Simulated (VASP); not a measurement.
CaF2:

```
Ca F
1.0
     4.39308    0.00000    0.00000
     0.00000    5.29076    0.00000
     0.00000    0.00000    3.29132
Ca F
2 4
Cartesian
  0.0000 0.0000 0.0000
  2.1965 2.6454 1.6457
  0.9369 1.9564 0.0000
  3.4562 3.3344 0.0000
  3.1334 0.6890 1.6457
  1.2597 4.6018 1.6457
```

The cell was built by a generator and needn't be a form met in nature.

The cell isn't the ideal one: species swapped into the FeSe2 type (Pnnm, No. 58).

```yaml
Program: VASP 6.6.1
Task: relaxation of cell and atoms
Functional: PBE
Potentials_or_basis: VASP PAW PBE potentials, release 64 (Ca_sv, F)
Cutoff: 600 eV
k_mesh: 3 × 2 × 4
Occupations: gaussian, width 0.15 eV
Spin: no spin polarisation
```

At the start: pressure 18.7 GPa; volume 12.75 Å³/atom.

Problem. How do energy, volume and symmetry change on relaxing?

Solution. Over 11 steps the energy falls by 219.3 meV/atom and the volume is 16.15 Å³/atom (+26.7 %); space group Pnnm (No. 58, to 0.05 Å).

The path:
| step | energy change (eV) | largest force (eV/Å) | pressure (GPa) | volume (Å³) |
| --- | --- | --- | --- | --- |
| 1 | 0.0000 | 0.6919 | 18.75 | 76.50 |
| 2 | -0.8532 | 0.7886 | -1.68 | 94.24 |
| 3 | -0.8561 | 0.7834 | -0.78 | 92.92 |
| 4 | -0.9705 | 0.6008 | -0.42 | 93.11 |
| 5 | -1.1725 | 0.2393 | 0.86 | 93.66 |
| 6 | -1.1693 | 0.7201 | 3.66 | 94.62 |
| 7 | -1.2202 | 0.4174 | 2.47 | 94.21 |
| 8 | -1.2913 | 0.2182 | -0.62 | 98.20 |
| 9 | -1.2930 | 0.1900 | -1.13 | 98.91 |
| 10 | -1.3106 | 0.1003 | -0.49 | 97.86 |
| 11 | -1.3157 | 0.0432 | 0.14 | 96.92 |

Final structure:
```yaml
crystal:
  lattice:
    - [5.03963, 0.00000, 0.00000]
    - [0.00000, 5.32197, 0.00000]
    - [0.00000, 0.00000, 3.61354]
  atoms:
    - { symbol: Ca, position: [0.00000, 0.00000, 0.00000] }
    - { symbol: Ca, position: [0.50000, 0.50000, 0.50000] }
    - { symbol: F, position: [0.28333, 0.33057, 0.00000] }
    - { symbol: F, position: [0.71667, 0.66943, 0.00000] }
    - { symbol: F, position: [0.78333, 0.16943, 0.50000] }
    - { symbol: F, position: [0.21667, 0.83057, 0.50000] }
```

Caveat: the k mesh is coarse (spacing up to 0.59 Å⁻¹), so the values aren't converged; the volume moved by over 15 % at a fixed basis, so the end points are rough; the relaxation stopped at a loose force limit of 0.08 eV/Å, so its end isn't a converged minimum.

Run time: the PBE cell relaxation behind this (6 atoms in its input) took 3.9 min of wall time on one MPI rank of AMD EPYC 7R13 (Zen 3). The command was `mpirun -np 1 vasp_std > vasp.out`. The host was shared, so the time is rough.
